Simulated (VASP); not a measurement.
# A VASP study of W (Tungsten) (PBE): structure first, properties next, part 2 of 5

What structure and properties does PBE give W (Tungsten), and how near are they to the measured ones? The start is a cell from a database of measured crystal structures.

VASP 6.6.1, plane waves and PAW; the level of theory is named at each step.

So far. Step 2 (Relaxing cell and atoms (PBE)): It ends with forces that vanish by symmetry and a pressure of 0.00 GPa. The volume lies +0.6 % from that of the database's start. Step 3 (Single point with fields (PBE)): In this run the pressure is 0.01 GPa, small enough to go on.

**4. Band structure (PBE)**

Level of this step: PBE; plane waves and PAW (W) (VASP).

The mesh alone shows little of the dispersion and can miss band extrema, so KPOINTS_OPT adds a path through the symmetry points after the self-consistent cycle.

Input file INCAR:

```
SYSTEM = W
PREC = Accurate
ENCUT = 400
EDIFF = 1E-06
NELM = 100
ISMEAR = 1
SIGMA = 0.2
LREAL = .FALSE.
ALGO = Normal
GGA = PE
NBANDS = 14
LORBIT = 11
LWAVE = .FALSE.
LCHARG = .FALSE.
KPAR = 2
```

Input file POSCAR:

```
W
1.0
   -1.5853068471      1.5853068471      1.5853068471
    1.5853068471     -1.5853068471      1.5853068471
    1.5853068471      1.5853068471     -1.5853068471
W
1
Direct
    0.0000000000      0.0000000000      0.0000000000
```

Input file KPOINTS:

```
Automatic mesh
0
Gamma
9 9 9
0 0 0
```

Input file KPOINTS_OPT:

```
Line mode
16
Line-mode
Reciprocal
  0.00000000   0.00000000   0.00000000 GAMMA
  0.50000000  -0.50000000   0.50000000 H

  0.50000000  -0.50000000   0.50000000 H
  0.00000000   0.00000000   0.50000000 N

  0.00000000   0.00000000   0.50000000 N
  0.00000000   0.00000000   0.00000000 GAMMA

  0.00000000   0.00000000   0.00000000 GAMMA
  0.25000000   0.25000000   0.25000000 P

  0.25000000   0.25000000   0.25000000 P
  0.50000000  -0.50000000   0.50000000 H

  0.25000000   0.25000000   0.25000000 P
  0.00000000   0.00000000   0.50000000 N
```

The projector-augmented-wave data sets are W (PBE family, release 64).

Launch:

```bash
$ mpirun -np 2 vasp_std
```

The program printed:

```text
[... set-up lines as in an earlier step ...]
 entering main loop
       N       E                     dE             d eps       ncg     rms          rms(c)
DAV:   1     0.720635513462E+01    0.72064E+01   -0.23456E+03   988   0.293E+02
DAV:   2    -0.133839331915E+02   -0.20590E+02   -0.19542E+02  1214   0.912E+01
DAV:   3    -0.137167683235E+02   -0.33284E+00   -0.33228E+00  1328   0.887E+00
DAV:   4    -0.137172852828E+02   -0.51696E-03   -0.51694E-03  1262   0.445E-01
DAV:   5    -0.137172869055E+02   -0.16226E-05   -0.16224E-05  1316   0.206E-02    0.204E+01
DAV:   6    -0.132258726230E+02    0.49141E+00   -0.24454E-01  1348   0.248E+00    0.995E+00
DAV:   7    -0.130318882538E+02    0.19398E+00   -0.34118E-01  1358   0.272E+00    0.378E-01
DAV:   8    -0.130314142340E+02    0.47402E-03   -0.70774E-03  1160   0.380E-01    0.208E-01
DAV:   9    -0.130309972632E+02    0.41697E-03   -0.33306E-04  1360   0.617E-02    0.947E-02
DAV:  10    -0.130309909376E+02    0.63256E-05   -0.47389E-05  1312   0.374E-02    0.212E-02
DAV:  11    -0.130309890129E+02    0.19247E-05   -0.17611E-06  1182   0.988E-03    0.535E-03
DAV:  12    -0.130309887380E+02    0.27486E-06   -0.17277E-08   718   0.825E-04
   1 F= -.13030989E+02 E0= -.13029160E+02  d E =-.548516E-02
 Start KPOINTS_OPT (optional k-point list driver)
k-point batch [1-35\96]
       N       E                     dE             ncg
DAV:   1     0.171848862884E+04   -0.64095E+04      988
DAV:   2     0.101474771444E+04   -0.70374E+03     1208
DAV:   3     0.100473867077E+04   -0.10009E+02     1316
DAV:   4     0.100472375421E+04   -0.14917E-01     1178
DAV:   5     0.100472368830E+04   -0.65914E-04     1286
DAV:   6     0.100472368776E+04   -0.53947E-06     1250
[...]
k-point batch [71-96\96]
       N       E                     dE             ncg
DAV:   1     0.376060075178E+04   -0.57149E+04      752
DAV:   2     0.323042225965E+04   -0.53018E+03      896
DAV:   3     0.322222834145E+04   -0.81939E+01      968
DAV:   4     0.322221451368E+04   -0.13828E-01      878
DAV:   5     0.322221445092E+04   -0.62754E-04      950
DAV:   6     0.322221445052E+04   -0.40478E-06      878
```

Elapsed: 5.6 s, on 2 MPI ranks of AMD EPYC 7R43, shared host; peak memory 0.18 GiB; 9.9 s of CPU time.

OUTCAR, selected parts (step 4):

```text
The static configuration has the point symmetry O_h .

 Found     35 irreducible k-points:

   k-points           NKPTS =     35   k-points in BZ     NKDIM =     35   number of bands    NBANDS=     14

   NELECT =       6.0000    total number of electrons

 E-fermi :   7.8179

 k-point     2 :       0.1111    0.0000    0.0000
  band No.  band energies     occupation
      1      -1.2605      2.00000
      2       6.1866      2.00000
      3       6.4219      2.00000
      4       7.0952      2.00000
      5       9.5174     -0.00000
      6       9.9822     -0.00000
      7      23.4011      0.00000
      8      23.9578      0.00000
      9      24.2247      0.00000
    ...

 k-point     5 :       0.4444    0.0000    0.0000
  band No.  band energies     occupation
      1       1.5473      2.00000
      2       4.2724      2.00000
      3       7.9765      0.02358
      4       9.9371     -0.00000
      5      10.7621     -0.00000
      6      13.4016      0.00000
      7      19.1654      0.00000
    ...

  Total        0.0006057      0.0006057      0.0006057     -0.0000000     -0.0000000      0.0000000
  in kB        0.0608922      0.0608922      0.0608922     -0.0000000     -0.0000000      0.0000000
  external PRESSURE =       0.0608922 kB  Pullay stress =       0.0000000 kB

 POSITION                                       TOTAL-FORCE (eV/Angst)
 -----------------------------------------------------------------------------------
      0.00000      0.00000      0.00000         0.000000      0.000000      0.000000
 -----------------------------------------------------------------------------------
    total drift:                                0.000000     -0.000000      0.000000

  FREE ENERGIE OF THE ION-ELECTRON SYSTEM (eV)
  ---------------------------------------------------
  free  energy   TOTEN  =       -13.0309887380 eV

  energy  without entropy=      -13.0255035785  energy(sigma->0) =      -13.02916035

[... 13 parts as in an earlier step ...]
```

Spin-orbit coupling is off here; with elements this heavy it splits and shifts levels by tenths of an eV or more.

This step gave:

- bands: 14
- pressure: 0.006089 GPa

The electronic bands at the labelled points (eV, zero at the Fermi level; # counts the bands kept):

```csv
point,#1,#2,#3,#4,#5,#6
Γ,-9.64,-1.29,-1.29,-1.29,2.15,2.15
0.47 of the way,-5.65,-2.45,-0.78,-0.78,0.99,3.40
H,-5.84,-5.84,5.02,5.02,5.02,8.27
0.47 of the way,-4.88,-3.99,-0.37,0.24,5.44,7.37
N,-6.28,-3.60,0.62,2.04,3.00,5.99
0.47 of the way,-7.05,-2.70,-1.91,1.60,1.81,2.39
Γ,-9.64,-1.29,-1.29,-1.29,2.15,2.15
0.47 of the way,-6.49,-2.84,-2.84,2.13,2.13,3.10
P,-3.03,-3.03,-3.03,3.17,3.17,6.62
0.53 of the way,-3.74,-3.74,-3.00,2.83,2.83,8.96
H,-5.84,-5.84,5.02,5.02,5.02,8.27
jump to P,-3.03,-3.03,-3.03,3.17,3.17,6.62
0.53 of the way,-5.06,-3.65,-0.98,2.50,3.07,8.23
N,-6.28,-3.60,0.62,2.04,3.00,5.99
```

The electronic bands as a text plot (rows in eV, shown from -8.0 to 1.9 only):

```
    1.7 | *    * *          *    * **
    1.3 |                         *
    0.8 |  *  *         *  *             *
    0.4 |    *          * *  *    *                     *       *
    0.0 |   *   *        *    *    *                           *
   -0.4 |   *  *            *  *        *
   -0.8 |  *  *                     *  *               *      *
   -1.2 |*****           *          ***
   -1.6 |    *             *    * ***  **                    *
   -2.0 |                 *      ***     *            *     *
   -2.4 |     *           *               *       **
   -2.9 |                  *     *             ***  *      *
   -3.3 |      *         *  *  **          ***** *   *     *
   -3.7 |       *            **              *       *      *****
   -4.1 |                                         * * *
   -4.5 |       *       *                          *   *     *
   -4.9 |      * *      **                  *           *
   -5.3 |         **  **  *                                   *
   -5.7 |     *    ****    *               *             **    *
   -6.1 |                   ****                                *
   -6.6 |    *                  *
   -7.0 |                        *
   -7.4 |                                 *
   -7.8 |                         *      *
         Γ           H       N        Γ         P        H|P    N
```

There is no gap at this level.

**5. Density of states (PBE)**

Here the states are counted by energy and projected on the atoms. The mesh is finer than in the run before.

Changes to INCAR since step 4:

```diff
@@ -5,3 +5,3 @@
 NELM = 100
-ISMEAR = 1
+ISMEAR = -5
 SIGMA = 0.2
@@ -15 +15,2 @@
 KPAR = 2
+NEDOS = 2001
```

POSCAR is that of step 4.

Input file KPOINTS:

```
Automatic mesh
0
Gamma
13 13 13
0 0 0
```

Launch:

```bash
$ mpirun -np 2 vasp_std
```

The program printed:

```text
[... set-up lines as in an earlier step ...]
 entering main loop
       N       E                     dE             d eps       ncg     rms          rms(c)
DAV:   1     0.689325619121E+01    0.68933E+01   -0.23590E+03  2384   0.293E+02
DAV:   2    -0.133859626977E+02   -0.20279E+02   -0.19466E+02  3030   0.921E+01
DAV:   3    -0.137023344837E+02   -0.31637E+00   -0.31627E+00  3132   0.865E+00
DAV:   4    -0.137028406364E+02   -0.50615E-03   -0.50647E-03  3018   0.441E-01
DAV:   5    -0.137028422702E+02   -0.16338E-05   -0.16346E-05  3204   0.212E-02    0.204E+01
DAV:   6    -0.132126327167E+02    0.49021E+00   -0.24354E-01  3318   0.248E+00    0.995E+00
DAV:   7    -0.130195063245E+02    0.19313E+00   -0.33870E-01  3320   0.272E+00    0.373E-01
DAV:   8    -0.130185859297E+02    0.92039E-03   -0.59992E-03  2770   0.363E-01    0.158E-01
DAV:   9    -0.130184345397E+02    0.15139E-03   -0.26249E-04  3270   0.556E-02    0.566E-02
DAV:  10    -0.130184054627E+02    0.29077E-04   -0.26479E-05  3098   0.295E-02    0.262E-02
DAV:  11    -0.130184062189E+02   -0.75623E-06   -0.93151E-07  2610   0.751E-03
   1 F= -.13018406E+02 E0= -.13018406E+02  d E =0.000000E+00
 -----------------------------------------------------------------------------
|                                                                             |
|           W    W    AA    RRRRR   N    N  II  N    N   GGGG   !!!           |
|           W    W   A  A   R    R  NN   N  II  NN   N  G    G  !!!           |
|           W    W  A    A  R    R  N N  N  II  N N  N  G       !!!           |
|           W WW W  AAAAAA  RRRRR   N  N N  II  N  N N  G  GGG   !            |
|           WW  WW  A    A  R   R   N   NN  II  N   NN  G    G                |
|           W    W  A    A  R    R  N    N  II  N    N   GGGG   !!!           |
|                                                                             |
|     Tetrahedron method does not include variations of the Fermi             |
|     occupations, so forces and stress will be inaccurate. We suggest        |
|     using a different smearing scheme ISMEAR = 1 or 2 for metals in         |
|     relaxations.                                                            |
|                                                                             |
 -----------------------------------------------------------------------------
```

The job ended after 7 s (2 MPI ranks; peak memory 0.2 GiB; 13 s of CPU time).

OUTCAR, selected parts (step 5):

```text
   k-points           NKPTS =     84   k-points in BZ     NKDIM =     84   number of bands    NBANDS=     14

   NELECT =       6.0000    total number of electrons

 E-fermi :   7.7969

 k-point     1 :       0.0000    0.0000    0.0000
  band No.  band energies     occupation
      1      -1.8246      2.00000
      2       6.5158      2.00000
      3       6.5158      2.00000
      4       6.5158      2.00000
      5       9.9588      0.00000
      6       9.9588      0.00000
      7      22.9709      0.00000
      8      22.9709      0.00000
      9      22.9709      0.00000
    ...

  Total        0.0612885      0.0612885      0.0612885     -0.0000000      0.0000000      0.0000000
  in kB        6.1615438      6.1615438      6.1615438     -0.0000000      0.0000000      0.0000000
  external PRESSURE =       6.1615438 kB  Pullay stress =       0.0000000 kB

 POSITION                                       TOTAL-FORCE (eV/Angst)
 -----------------------------------------------------------------------------------
      0.00000      0.00000      0.00000         0.000000     -0.000000      0.000000
 -----------------------------------------------------------------------------------
    total drift:                                0.000000      0.000000      0.000000

  FREE ENERGIE OF THE ION-ELECTRON SYSTEM (eV)
  ---------------------------------------------------
  free  energy   TOTEN  =       -13.0184062189 eV

  energy  without entropy=      -13.0184062189  energy(sigma->0) =      -13.01840622

[... 6 parts as in an earlier step ...]

[... 10 further parts left out ...]
```

With tetrahedra the forces and stress of a metal are not exact derivatives of the energy.

This step gave:

```yaml
scf_cycles: 11
irreducible_k_points: 84
free_energy_toten: -13.02 eV
fermi_energy: 7.797 eV
pressure: 0.6162 GPa
dos_at_the_fermi_level: 0.3681 states/eV/cell
```

The density of states has structure finer than the step of the table below, so its rows give means over 0.5 eV, whole bins alone (the curve runs from -11.8 to 7.99 eV). Peaks (eV: height): total -4.77: 1.23, -3.26: 2.75, -2.00: 2.13, 3.04: 3.92; W d -4.63: 0.846, -3.26: 2.33, -2.00: 1.57, 3.04: 3.65; W p -4.63: 0.114, -3.26: 0.276, -2.04: 0.355, 3.04: 0.084; W s -6.04: 0.282, -2.00: 0.0524, 3.04: 0.0955.

States under -11.8 eV and over 8.0 eV are left out. Density of states against energy, zero at the Fermi level; means over each step; values in states/eV/cell:

```
energy (eV)    total      W d      W p      W s
      -10.0        0        0        0        0
       -9.5  0.00917        0   1.8e-4  0.00772
       -9.0   0.0425   1.8e-4  0.00180   0.0346
       -8.5   0.0656  0.00110  0.00457   0.0509
       -8.0   0.0901  0.00314  0.00841   0.0663
       -7.5    0.118  0.00795   0.0136   0.0811
       -7.0    0.160   0.0185   0.0206    0.100
       -6.5    0.242   0.0518   0.0313    0.131
       -6.0    0.607    0.276   0.0511    0.229
       -5.5    0.776    0.437   0.0646    0.207
       -5.0     1.04    0.677   0.0883    0.181
       -4.5    0.938    0.657   0.0853    0.112
       -4.0    0.375    0.278   0.0407   0.0204
       -3.5     1.31     1.13    0.114  0.00675
       -3.0     1.50     1.27    0.130   0.0111
       -2.5     1.08    0.836    0.146   0.0238
       -2.0     1.75     1.29    0.289   0.0421
       -1.5     1.00    0.744    0.169   0.0220
       -1.0    0.416    0.257    0.105   0.0125
       -0.5    0.337    0.225   0.0743  0.00708
        0.0    0.389    0.305   0.0492  0.00546
        0.5    0.695    0.588   0.0414   0.0171
        1.0    0.875    0.755   0.0425   0.0185
        1.5     1.07    0.951   0.0409   0.0163
        2.0     1.18     1.07   0.0395   0.0186
        2.5     1.19     1.10   0.0300   0.0137
        3.0     2.02     1.87   0.0523   0.0408
        3.5    0.914    0.766   0.0718   0.0414
        4.0    0.646    0.515   0.0712   0.0309
        4.5    0.505    0.399   0.0613   0.0206
        5.0    0.374    0.292   0.0497   0.0147
        5.5    0.287    0.214   0.0448   0.0136
        6.0    0.344    0.253   0.0599   0.0144
        6.5    0.311    0.206   0.0718   0.0151
        7.0    0.308    0.178   0.0799   0.0286
        7.5    0.336    0.167   0.0867   0.0534
```

The finer mesh and the other smearing move the Fermi level by -0.02 eV from the 9×9×9 run, a small shift, which tests the Fermi level alone. Of the states within 0.3 eV of the Fermi level, the largest shares in the PAW spheres are W d 78 % and W p 13 %. The rest lies in smaller channels or between the spheres.

**6. Volume scan with PBE, volume scale 0.94**

An equation of state needs energies on both sides of the minimum, all on one mesh and cutoff.

Input file INCAR:

```
SYSTEM = W
PREC = Accurate
ENCUT = 400
EDIFF = 1E-06
NELM = 100
ISMEAR = 1
SIGMA = 0.2
LREAL = .FALSE.
ALGO = Normal
GGA = PE
NBANDS = 9
LORBIT = 11
LWAVE = .FALSE.
LCHARG = .FALSE.
KPAR = 2
ISIF = 2
```

Input file POSCAR:

```
W
1.0
   -1.5529445655      1.5529445655      1.5529445655
    1.5529445655     -1.5529445655      1.5529445655
    1.5529445655      1.5529445655     -1.5529445655
W
1
Direct
    0.0000000000      0.0000000000      0.0000000000
```

Input file KPOINTS:

```
Automatic mesh
0
Gamma
9 9 9
0 0 0
```

Launch:

```bash
$ mpirun -np 2 vasp_std
```

The program printed:

```text
[... set-up lines as in an earlier step ...]
 entering main loop
       N       E                     dE             d eps       ncg     rms          rms(c)
DAV:   1     0.483418730904E+01    0.48342E+01   -0.25863E+03   630   0.465E+02
DAV:   2    -0.133207324334E+02   -0.18155E+02   -0.17068E+02   769   0.122E+02
DAV:   3    -0.135948722653E+02   -0.27414E+00   -0.27358E+00   754   0.117E+01
DAV:   4    -0.135954475392E+02   -0.57527E-03   -0.57524E-03   725   0.592E-01
DAV:   5    -0.135954485699E+02   -0.10307E-05   -0.10300E-05   753   0.209E-02    0.225E+01
DAV:   6    -0.131527782336E+02    0.44267E+00   -0.27602E-01   699   0.344E+00    0.115E+01
DAV:   7    -0.129692139103E+02    0.18356E+00   -0.36643E-01   733   0.381E+00    0.257E-01
DAV:   8    -0.129677807499E+02    0.14332E-02   -0.21189E-03   708   0.350E-01    0.120E-01
DAV:   9    -0.129676760754E+02    0.10467E-03   -0.13559E-04   725   0.564E-02    0.165E-02
DAV:  10    -0.129676784321E+02   -0.23567E-05   -0.88835E-06   750   0.209E-02    0.156E-02
DAV:  11    -0.129676776969E+02    0.73519E-06   -0.20137E-07   369   0.513E-03
   1 F= -.12967678E+02 E0= -.12965853E+02  d E =-.547401E-02
```

It took 2.4 s on 2 MPI ranks; peak memory 0.17 GiB.

OUTCAR, selected parts (step 6):

```text
   ENCUT  =  400.0 eV  29.40 Ry    5.42 a.u.   4.39  4.39  4.39*2*pi/ulx,y,z

   NELECT =       6.0000    total number of electrons

 E-fermi :   8.5086

 k-point     1 :       0.0000    0.0000    0.0000
  band No.  band energies     occupation
      1      -1.4746      2.00000
      2       7.1207      2.00000
      3       7.1207      2.00000
      4       7.1207      2.00000
      5      10.8239     -0.00000
      6      10.8239     -0.00000
      7      23.8675      0.00000
      8      23.8675      0.00000
      9      23.8675      0.00000

  Total        2.0832113      2.0832113      2.0832113     -0.0000000      0.0000000      0.0000000
  in kB      222.8004426    222.8004426    222.8004426     -0.0000000      0.0000000      0.0000000
  external PRESSURE =     222.8004426 kB  Pullay stress =       0.0000000 kB

 POSITION                                       TOTAL-FORCE (eV/Angst)
 -----------------------------------------------------------------------------------
      0.00000      0.00000      0.00000         0.000000      0.000000     -0.000000
 -----------------------------------------------------------------------------------
    total drift:                                0.000000     -0.000000      0.000000

  FREE ENERGIE OF THE ION-ELECTRON SYSTEM (eV)
  ---------------------------------------------------
  free  energy   TOTEN  =       -12.9676776969 eV

  energy  without entropy=      -12.9622036880  energy(sigma->0) =      -12.96585303

[... 4 parts as in an earlier step ...]

[... 12 further parts left out ...]
```

The scan keeps the cell's shape and the fractional positions fixed.

Numbers from this step:

- bands: 9
- irreducible k-points: 35
- free energy (TOTEN): -12.97 eV
- energy at zero smearing: -12.97 eV
- Fermi energy: 8.509 eV
- pressure: 22.28 GPa

The pressure here is 22.28 GPa.

(Continued in part 3 of 5.)

[Lines on the potential files, build, host, timing and source positions are cut from VASP's logs without a mark.]

[Logs are printed without paths, hosts, clocks, repeated set-up lines and the standing remarks that a program may print on its own settings, such as how far it seeks lower states.]

[Hosts, paths, dates, database ids (printed as entryN), source tags and the programs' standing remarks are cut or masked in the printed files.]

[A measured line is paired with the nearest computed mode of its activity, which favours agreement.]

[In band tables of VASP the shares of atoms and orbitals are scaled to a sum of 1 inside the atoms' spheres.]
